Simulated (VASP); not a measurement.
## 1T-TiSTe, 2 layers, AB: relaxation and electronic structure

Aim: model 1T-TiSTe, 2 layers, AB by a slab and find how far its highest filled level lies below the vacuum.

Calculated with VASP 6.6.1; r2SCAN, no spin polarisation; plane waves and PAW (Te, Ti, S).

**1. Starting point**

The cell holds 6 atoms: 2 Te, 2 Ti and 2 S. Cell: a = 3.580 Å, b = 3.580 Å, c = 26.893 Å, α = 90.0°, β = 90.0°, γ = 120.0°. Vacuum lies along c.

**2. Surface relaxation**

All atoms relax at the fixed cell.

The input, INCAR:

```
SYSTEM = TiTeS
PREC = Normal
ENCUT = 300
EDIFF = 1E-05
NELM = 120
ISMEAR = -1
SIGMA = 0.05
LREAL = .FALSE.
ALGO = Normal
METAGGA = R2SCAN
LASPH = .TRUE.
NBANDS = 22
LORBIT = 11
LWAVE = .FALSE.
LCHARG = .FALSE.
KPAR = 2
IBRION = 2
NSW = 40
ISIF = 2
EDIFFG = -0.03
POTIM = 0.4
MAXMIX = 40
IDIPOL = 3
LDIPOL = .TRUE.
DIPOL = 0.5 0.5 0.503
```

The input, POSCAR:

```
TiTeS
1.0
    3.5800000000      0.0000000000      0.0000000000
   -1.7900000000      3.1003709455      0.0000000000
    0.0000000000      0.0000000000     26.8934986580
Te Ti S
2 2 2
Direct
    0.6666666667      0.3333333333      0.3160615176
    0.0000000000      0.0000000000      0.5585643400
    0.0000000000      0.0000000000      0.3884835705
    0.3333333333      0.6666666667      0.6309863930
    0.3333333333      0.6666666667      0.4414356600
    0.6666666667      0.3333333333      0.6839384824
```

The input, KPOINTS:

```
Automatic mesh
0
Gamma
9 9 1
0 0 0
```

Potentials, in the order of the species: Te, Ti and S (PBE family, release 64).

On the command line:

```console
$ mpirun -np 2 vasp_std
```

The log of the run:

```text
[banner, memory and clock lines left out]
running    2 mpi-ranks, on    1 nodes
 distrk:  each k-point on    1 cores,    2 groups
 distr:  one band on    1 cores,    1 groups

 POSCAR found type information on POSCAR TeTiS
 POSCAR found :  3 types and       6 ions
|                                                                             |
|               ----> ADVICE to this user running VASP <----                  |
|                                                                             |
|     You enforced a specific xc type in the INCAR file but a different       |
|     [... a line on the potential file left out ...]
|     I HOPE YOU KNOW WHAT YOU ARE DOING!                                     |
|                                                                             |

 LDA part: xc-table for (None), standard interpolation
 POSCAR, INCAR and KPOINTS ok, starting setup
 FFT: planning ... GRIDC
 FFT: planning ... GRID_SOFT
 FFT: planning ... GRID
 WAVECAR not read
 entering main loop
       N       E                     dE             d eps       ncg     rms          rms(c)
DAV:   1     0.134970819314E+03    0.13497E+03   -0.80946E+03   528   0.738E+02
DAV:   2    -0.784461627850E+02   -0.21342E+03   -0.20663E+03   766   0.199E+02
DAV:   3    -0.108732491816E+03   -0.30286E+02   -0.29646E+02   682   0.812E+01
DAV:   4    -0.109882663961E+03   -0.11502E+01   -0.11448E+01   670   0.188E+01
DAV:   5    -0.109922856460E+03   -0.40192E-01   -0.40015E-01   736   0.352E+00    0.201E+01
DAV:   6    -0.102823884322E+03    0.70990E+01   -0.71729E+01   750   0.453E+01    0.189E+01
DAV:   7    -0.100902408011E+03    0.19215E+01   -0.77710E+01   856   0.641E+01    0.112E+01
DAV:   8    -0.103089429554E+03   -0.21870E+01   -0.51105E+01   864   0.290E+01    0.109E+01
DAV:   9    -0.100395528635E+03    0.26939E+01   -0.42481E+01   848   0.288E+01    0.567E+00
DAV:  10    -0.995377291981E+02    0.85780E+00   -0.43182E+00   728   0.117E+01    0.380E+00
DAV:  11    -0.990431866894E+02    0.49454E+00   -0.10954E+00   744   0.634E+00    0.305E+00
DAV:  12    -0.990152985857E+02    0.27888E-01   -0.46112E-01   696   0.326E+00    0.185E+00
DAV:  13    -0.989985957782E+02    0.16703E-01   -0.10111E-01   728   0.176E+00    0.148E+00
DAV:  14    -0.989921756689E+02    0.64201E-02   -0.62358E-02   780   0.140E+00    0.965E-01
DAV:  15    -0.989896373495E+02    0.25383E-02   -0.13690E-01   748   0.184E+00    0.699E-01
DAV:  16    -0.989871118719E+02    0.25255E-02   -0.41206E-02   714   0.976E-01    0.407E-01
DAV:  17    -0.989901089371E+02   -0.29971E-02   -0.76068E-03   712   0.434E-01    0.475E-01
DAV:  18    -0.989899811885E+02    0.12775E-03   -0.70099E-02   784   0.121E+00    0.457E-01
DAV:  19    -0.989876634229E+02    0.23178E-02   -0.69202E-03   714   0.472E-01    0.195E-01
DAV:  20    -0.989873147857E+02    0.34864E-03   -0.49605E-03   764   0.381E-01    0.995E-02
DAV:  21    -0.989874623645E+02   -0.14758E-03   -0.63592E-04   674   0.162E-01    0.996E-02
DAV:  22    -0.989878517760E+02   -0.38941E-03   -0.63473E-04   762   0.136E-01    0.109E-01
DAV:  23    -0.989877108783E+02    0.14090E-03   -0.47410E-04   784   0.104E-01    0.521E-02
DAV:  24    -0.989878521562E+02   -0.14128E-03   -0.71513E-04   768   0.112E-01    0.339E-02
DAV:  25    -0.989880057391E+02   -0.15358E-03   -0.10114E-04   588   0.568E-02    0.385E-02
DAV:  26    -0.989880925735E+02   -0.86834E-04   -0.16369E-05   418   0.219E-02    0.433E-02
DAV:  27    -0.989880753289E+02    0.17245E-04   -0.63195E-05   480   0.346E-02    0.210E-02
DAV:  28    -0.989880802683E+02   -0.49394E-05   -0.54158E-06   300   0.131E-02
   1 F= -.98988080E+02 E0= -.98975811E+02  d E =-.989881E+02
 curvature:   0.00 expect dE= 0.000E+00 dE for cont linesearch  0.000E+00
 trial: gam= 0.00000 g(F)=  0.358E+00 g(S)=  0.000E+00 ort = 0.000E+00 (trialstep = 0.100E+01)
 search vector abs. value=  0.358E+00
 bond charge predicted
       N       E                     dE             d eps       ncg     rms          rms(c)
DAV:   1    -0.991714807345E+02   -0.18341E+00   -0.13213E+01   528   0.171E+01    0.275E+00
DAV:   2    -0.999001013150E+02   -0.72862E+00   -0.32242E+00   746   0.970E+00    0.566E+00
DAV:   3    -0.992651729731E+02    0.63493E+00   -0.37623E+00   782   0.117E+01    0.178E+00
DAV:   4    -0.992820464569E+02   -0.16873E-01   -0.30739E-01   672   0.306E+00    0.129E+00
DAV:   5    -0.992886082336E+02   -0.65618E-02   -0.17977E-01   768   0.176E+00    0.135E+00
DAV:   6    -0.992807507754E+02    0.78575E-02   -0.36800E-02   654   0.111E+00    0.104E+00
DAV:   7    -0.992701677170E+02    0.10583E-01   -0.26686E-01   750   0.236E+00    0.599E-01
DAV:   8    -0.992644415041E+02    0.57262E-02   -0.55549E-02   722   0.115E+00    0.284E-01
DAV:   9    -0.992650318243E+02   -0.59032E-03   -0.85310E-03   720   0.491E-01    0.187E-01
DAV:  10    -0.992651889211E+02   -0.15710E-03   -0.54597E-04   630   0.135E-01    0.183E-01
DAV:  11    -0.992657648401E+02   -0.57592E-03   -0.12258E-03   564   0.200E-01    0.903E-02
DAV:  12    -0.992666672993E+02   -0.90246E-03   -0.32188E-03   738   0.316E-01    0.116E-01
DAV:  13    -0.992665274291E+02    0.13987E-03   -0.10338E-03   718   0.190E-01    0.634E-02
DAV:  14    -0.992665263265E+02    0.11026E-05   -0.10775E-04   732   0.595E-02    0.450E-02
DAV:  15    -0.992669090164E+02   -0.38269E-03   -0.94355E-04   788   0.146E-01    0.112E-01
DAV:  16    -0.992668374345E+02    0.71582E-04   -0.33325E-04   724   0.953E-02    0.797E-02
DAV:  17    -0.992668630876E+02   -0.25653E-04   -0.68134E-05   616   0.403E-02    0.586E-02
DAV:  18    -0.992668810657E+02   -0.17978E-04   -0.26537E-05   500   0.330E-02    0.457E-02
DAV:  19    -0.992668676709E+02    0.13395E-04   -0.33813E-05   272   0.314E-02    0.265E-02
DAV:  20    -0.992668731133E+02   -0.54425E-05   -0.19684E-05   414   0.159E-02
   2 F= -.99266873E+02 E0= -.99254849E+02  d E =-.278793E+00
[...]
3 F= -.99380047E+02 E0= -.99371318E+02  d E =-.391967E+00
[...]
4 F= -.99429915E+02 E0= -.99422547E+02  d E =-.498676E-01
[...]
5 F= -.99432795E+02 E0= -.99425710E+02  d E =-.527483E-01
[...]
6 F= -.99432794E+02 E0= -.99425739E+02  d E =-.527470E-01
 curvature:  -0.87 expect dE=-0.789E-04 dE for cont linesearch -0.728E-05
 ZBRENT: bracketing found
 ZBRENT: accuracy reached
 trial: gam= 0.00453 g(F)=  0.907E-04 g(S)=  0.000E+00 ort =-0.795E-03 (trialstep = 0.130E+01)
 search vector abs. value=  0.851E-04
 bond charge predicted
       N       E                     dE             d eps       ncg     rms          rms(c)
DAV:   1    -0.994328724389E+02   -0.74234E-04   -0.48389E-03   528   0.324E-01    0.360E-02
DAV:   2    -0.994328767891E+02   -0.43502E-05   -0.22739E-04   636   0.975E-02    0.288E-02
DAV:   3    -0.994328616865E+02    0.15103E-04   -0.49951E-05   416   0.458E-02    0.161E-02
DAV:   4    -0.994328892063E+02   -0.27520E-04   -0.16085E-05   362   0.287E-02    0.123E-02
DAV:   5    -0.994328931856E+02   -0.39792E-05   -0.29911E-05   264   0.360E-02
   7 F= -.99432893E+02 E0= -.99425826E+02  d E =-.990274E-04
 trial-energy change:   -0.000099  1 .order   -0.000096   -0.000113   -0.000079
 step:   4.3489(harm=  4.3489)  dis= 0.00569  next Energy=   -99.432984 (dE=-0.189E-03)
 reached required accuracy - stopping structural energy minimisation
```

Wall time 6.1 min (2 MPI ranks of AMD EPYC 7R43, shared host); peak memory 0.35 GiB.

Lines that name or quote the potential files are left out of all logs, and their timing lines are given in words.

From OUTCAR (step 2):

```text
ion  position               nearest neighbor table
   1  0.667  0.333  0.316-   3 2.84   3 2.84   3 2.84
   2  0.000  0.000  0.559-   4 2.84   4 2.84   4 2.84
   3  0.000  0.000  0.388-   5 2.51   5 2.51   5 2.51   1 2.84   1 2.84   1 2.84
   4  0.333  0.667  0.631-   6 2.51   6 2.51   6 2.51   2 2.84   2 2.84   2 2.84
   5  0.333  0.667  0.441-   3 2.51   3 2.51   3 2.51
   6  0.667  0.333  0.684-   4 2.51   4 2.51   4 2.51

  LATTYP: Found a hexagonal cell.
 ALAT       =     3.5800000000
 C/A-ratio  =     7.5121504631

 Subroutine GETGRP returns: Found  6 space group operations
 (whereof  6 operations were pure point group operations)

The static configuration has the point symmetry C_3v.

 Found     12 irreducible k-points:

   k-points           NKPTS =     12   k-points in BZ     NKDIM =     12   number of bands    NBANDS=     22

   dimension x,y,z NGX =    16 NGY =   16 NGZ =  120
   dimension x,y,z NGXF=    32 NGYF=   32 NGZF=  240

   ENCUT  =  300.0 eV  22.05 Ry    4.70 a.u.   5.06  5.06 37.98*2*pi/ulx,y,z

   NELECT =      32.0000    total number of electrons

 k-points in reciprocal lattice and weights: Automatic mesh
   0.00000000  0.00000000  0.00000000       0.012
   0.11111111  0.00000000  0.00000000       0.074
   0.22222222 -0.00000000  0.00000000       0.074
   0.33333333  0.00000000  0.00000000       0.074
   0.44444444 -0.00000000  0.00000000       0.074
   0.11111111  0.11111111  0.00000000       0.074
   0.22222222  0.11111111  0.00000000       0.148
   0.33333333  0.11111111  0.00000000       0.148
   0.44444444  0.11111111  0.00000000       0.074
   0.22222222  0.22222222  0.00000000       0.074
   0.33333333  0.22222222  0.00000000       0.148
   0.33333333  0.33333333  0.00000000       0.025

 dipolmoment           0.000000      0.000000      0.024624 electrons x Angstroem

 average (electrostatic) potential at core
       1 -99.4970       2 -99.4783       3 -34.7677       4 -34.7656       5 -95.0258
       6 -95.0033

 E-fermi :  -0.3271

 k-point     1 :       0.0000    0.0000    0.0000
  band No.  band energies     occupation
    ...
      8      -3.7364      2.00000
      9      -3.7281      2.00000
     10      -3.7281      2.00000
     11      -2.8655      2.00000
     12      -2.0310      2.00000
     13      -0.1399      0.04624
     14      -0.1399      0.04624
     15      -0.1343      0.04145
     16      -0.1343      0.04145
     17       0.4991      0.00000
    ...

 k-point     2 :       0.1111    0.0000    0.0000
  band No.  band energies     occupation
    ...
     12      -1.8688      2.00000
     13      -0.9518      1.99999
     14      -0.8992      1.99998
     15      -0.5302      1.96621
     16      -0.5014      1.94064
     17       0.1892      0.00007
     18       0.2312      0.00003
     19       0.8049      0.00000
     20       0.8605      0.00000
     21       1.1216      0.00000
    ...

 k-point     3 :       0.2222   -0.0000    0.0000
  band No.  band energies     occupation
    ...
     12      -2.6566      2.00000
     13      -2.0679      2.00000
     14      -1.7346      2.00000
     15      -1.0050      2.00000
     16      -0.9667      1.99999
     17      -0.0230      0.00456
     18       0.0506      0.00105
     19       0.9453      0.00000
     20       0.9917      0.00000
     21       1.0456      0.00000
    ...

  Total        0.6507178      0.6507178      0.2553984      0.0000000      0.0000000      0.0000000
  in kB        3.4926840      3.4926840      1.3708336      0.0000000      0.0000000      0.0000000
  external PRESSURE =       2.7854005 kB  Pullay stress =       0.0000000 kB

  energy-cutoff  :      300.00
  volume of cell :      298.50
      direct lattice vectors                 reciprocal lattice vectors
     3.580000000  0.000000000  0.000000000     0.279329609  0.161271025  0.000000000
    -1.790000000  3.100370945  0.000000000     0.000000000  0.322542050  0.000000000
     0.000000000  0.000000000 26.893498658     0.000000000  0.000000000  0.037183708

 POSITION                                       TOTAL-FORCE (eV/Angst)
 -----------------------------------------------------------------------------------
      1.79000      1.03346      8.61351        -0.000000     -0.000000     -0.023067
      0.00000      0.00000     15.14927        -0.000000     -0.000000      0.008202
      0.00000      0.00000     10.48211        -0.000000      0.000000     -0.011886
     -0.00000      2.06691     17.02133        -0.000000      0.000000      0.018118
     -0.00000      2.06691     11.70402         0.000000      0.000000     -0.009658
      1.79000      1.03346     18.23387         0.000000     -0.000000      0.018291
 -----------------------------------------------------------------------------------
    total drift:                               -0.000005     -0.000026      0.003748

  FREE ENERGIE OF THE ION-ELECTRON SYSTEM (eV)
  ---------------------------------------------------
  free  energy   TOTEN  =       -99.4328931856 eV

  energy  without entropy=      -99.4187582650  energy(sigma->0) =      -99.42582573

 reached required accuracy - stopping structural energy minimisation

 vacuum level on the upper side and lower side of the slab         4.880         4.453

 total charge
# of ion       s       p       d       tot
------------------------------------------
    1        1.398   2.023   0.039   3.460
    2        1.401   2.014   0.040   3.455
    3        0.418   0.681   2.393   3.493
    4        0.420   0.685   2.394   3.499
    5        1.339   2.427   0.000   3.767
    6        1.339   2.430   0.000   3.768
--------------------------------------------------
tot          6.315  10.260   4.866  21.441

[... 3 further parts left out ...]
```

This run has no spin polarisation, although Ti can carry a moment. The PAW data sets were made with PBE, which is usual practice but a small mismatch for other functionals. The data set Ti keeps the semicore shell frozen, which is cheaper and a little less accurate. The run keeps the 6 symmetry operations of its start, so it cannot find a distortion of lower symmetry.

Step by step:

```
step  energy less that of the first step (eV)  largest force (eV/Å)
   1                                   0.0000                1.7678
   2                                  -0.2788                0.9928
   3                                  -0.3920                0.7028
   4                                  -0.4418                0.1806
   5                                  -0.4447                0.0370
   6                                  -0.4447                0.0350
   7                                  -0.4448                0.0231
```

The atoms that moved most (Å):

```
atom     dx     dy      dz  length
  S5  0.000  0.000  -0.168   0.168
  S6  0.000  0.000  -0.160   0.160
 Te2  0.000  0.000   0.128   0.128
 Te1  0.000  0.000   0.114   0.114
 Ti4  0.000  0.000   0.052   0.052
 Ti3  0.000  0.000   0.034   0.034
```

The relaxed structure:

```
Te Ti S
1.0
     3.58000    0.00000    0.00000
    -1.79000    3.10037    0.00000
     0.00000    0.00000   26.89350
Te Ti S
2 2 2
Direct
  0.66667 0.33333 0.32028
  0.00000 0.00000 0.56331
  0.00000 0.00000 0.38976
  0.33333 0.66667 0.63292
  0.33333 0.66667 0.43520
  0.66667 0.33333 0.67800
```

Numbers from this step:

- electronic cycles: 86
- electrons: 32
- free energy (TOTEN): -99.4329 eV
- energy at zero smearing: -99.4258 eV
- Fermi energy: -0.3271 eV
- metallic: yes
- dipole moment: 0, 0, 0.02462 e·Å

The run ended after 7 ionic steps, 0.445 eV below its first step, once the forces on the free atoms met EDIFFG = -0.03.

VASP counts the dipole in electrons times Å, so a positive number points the physical dipole along −c.

[end of part 1 of 3]

[Lines on the potential files, build, host, timing and source positions are cut from VASP's logs without a mark.]

[Logs are printed without paths, hosts, clocks, repeated set-up lines and the standing remarks that a program may print on its own settings, such as how far it seeks lower states.]

[Hosts, paths, dates, database ids (printed as entryN), source tags and the programs' standing remarks are cut or masked in the printed files.]

[Runs that stopped without an error message from VASP are left out.]

[In band tables of VASP the shares of atoms and orbitals are scaled to a sum of 1 inside the atoms' spheres.]
